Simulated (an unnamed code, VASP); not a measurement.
# As3Ru: VASP beside the unnamed code

```
CELL_PARAMETERS angstrom
0.00000 3.20619 3.20619
3.20619 0.00000 3.20619
3.20619 3.20619 0.00000
ATOMIC_POSITIONS crystal
As 0.50000 0.50000 0.50000
As 0.25000 0.25000 0.25000
As 0.75000 0.75000 0.75000
Ru 0.00000 0.00000 0.00000
```

Alike in both runs: functional PBE; k mesh 4 × 4 × 4; occupations gaussian, width 0.1 eV; no spin polarisation.

The unnamed code relaxed the structure, and its values are those at the end. VASP's run is a single point on that final structure, the one shown.

```csv
,VASP,unnamed code
version,VASP 6.6.1,unnamed code
potentials or method,"VASP PAW PBE potentials, release 64 (As, Ru_pv)","scalar-relativistic, plane waves, PAW"
plane-wave cutoff (eV),520,420
valence electrons in the cell,29,61
```

The unnamed code gave:

```
gap on the k mesh at the Fermi level (eV) : none
pressure (GPa)                            : 0.0
```

Problem. Which values does VASP return?

Solution. gap on the k mesh at the Fermi level (eV): none; pressure (GPa): 0.1.

A gap of «none» marks a metal or a gap that the smearing closes. The functional is the same, so the differences come from potentials, cutoffs and numerics. The two sets of potentials don't hold the same shells in valence.

Caveats: the k mesh is coarse (spacing up to 0.42 Å⁻¹), so the values aren't converged.
